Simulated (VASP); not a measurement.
Data:

```cif
data_ClTl
_chemical_formula_sum 'Tl1 Cl1'
_space_group_name_H-M_alt 'Pm-3m'
_space_group_IT_number 221
_space_group_name_Hall '-P 4 2 3'
_cell_length_a 3.69649
_cell_length_b 3.69649
_cell_length_c 3.69649
_cell_angle_alpha 90.000
_cell_angle_beta 90.000
_cell_angle_gamma 90.000
loop_
_atom_site_label
_atom_site_type_symbol
_atom_site_symmetry_multiplicity
_atom_site_Wyckoff_symbol
_atom_site_fract_x
_atom_site_fract_y
_atom_site_fract_z
_atom_site_occupancy
Tl1 Tl 1 a 0.00000 0.00000 0.00000 1
Cl1 Cl 1 b 0.50000 0.50000 0.50000 1
```

The numbers are results of LDA (Ceperley-Alder, Perdew-Zunger), VASP's LDA PAW potentials (set 64) (plane waves; VASP), not measurements. Settings: 520 eV cut-off, 7×7×7 Γ-centred mesh, Gaussian smearing of 0.050 eV, potentials Tl_d Cl.

Task: Give the energy at these volumes per atom, relative to the lowest: 23.72, 24.48, 25.23, 25.99, 26.75 Å³.

Result: 12.4, 3.0, 0.0, 2.4, 9.2 meV/atom. A third-order Birch-Murnaghan fit gives B0 = 37.5 GPa and B0′ = 5.1.

The compound is TlCl in the CsCl type structure. It was relaxed first, which changed the volume by -11 %.
